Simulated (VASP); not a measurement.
The system is BaHRh.

```
Ba H Rh
1.0
     3.76639    0.00000    0.00000
     0.00000    3.76639    0.00000
     0.00000    0.00000    3.84384
Ba H Rh
1 1 1
Direct
  0.02461 0.01880 0.00254
  0.49696 0.50042 0.99769
  0.51776 0.48823 0.49271
```

The cell was built by a generator and needn't be a form met in nature.

The cell isn't the ideal one: atoms moved at random, drawn with an rms of 0.1 Å.

| Quantity | Value |
| --- | --- |
| Program | VASP 6.6.1 |
| Task | relaxation of the atoms |
| Functional | r2SCAN |
| Potentials or basis | VASP PAW PBE potentials, release 64 (Ba_sv, H, Rh_pv) |
| Cutoff | 520 eV |
| k mesh | 5 × 5 × 5 |
| Occupations | gaussian, width 0.05 eV |
| Spin | no spin polarisation |

At the start: pressure 3.0 GPa; volume 18.18 Å³/atom.

Where does the relaxation end?

Over 8 steps the energy falls by 13.1 meV/atom; space group P4/mmm (No. 123, to 0.05 Å).

The path:
```tsv
step	energy change (eV)	largest force (eV/Å)	pressure (GPa)
1	0.0000	0.4951	2.96
2	-0.0065	0.4479	2.92
3	-0.0389	0.0473	2.73
4	-0.0390	0.0421	2.73
5	-0.0391	0.0354	2.73
6	-0.0393	0.0272	2.73
7	-0.0394	0.0110	2.73
8	-0.0394	0.0036	2.73
```

Final structure:
```xyz
3
Lattice="3.7664 0.0000 0.0000 0.0000 3.7664 0.0000 0.0000 0.0000 3.8438" Properties=species:S:1:pos:R:3 pbc="T T T"
Ba    0.0492    0.0092   -0.0066
H     1.9331    1.8924   -0.0119
Rh    1.9322    1.8928    1.9133
```

Caveat: the PAW data sets were made with another functional, which shifts forces and pressure a little.

Run time: the r2SCAN relaxation behind this (3 atoms in its input) took 12 min of wall time on one MPI rank of Intel Xeon 6975P-C (Granite Rapids). The host was shared, so the time is rough.
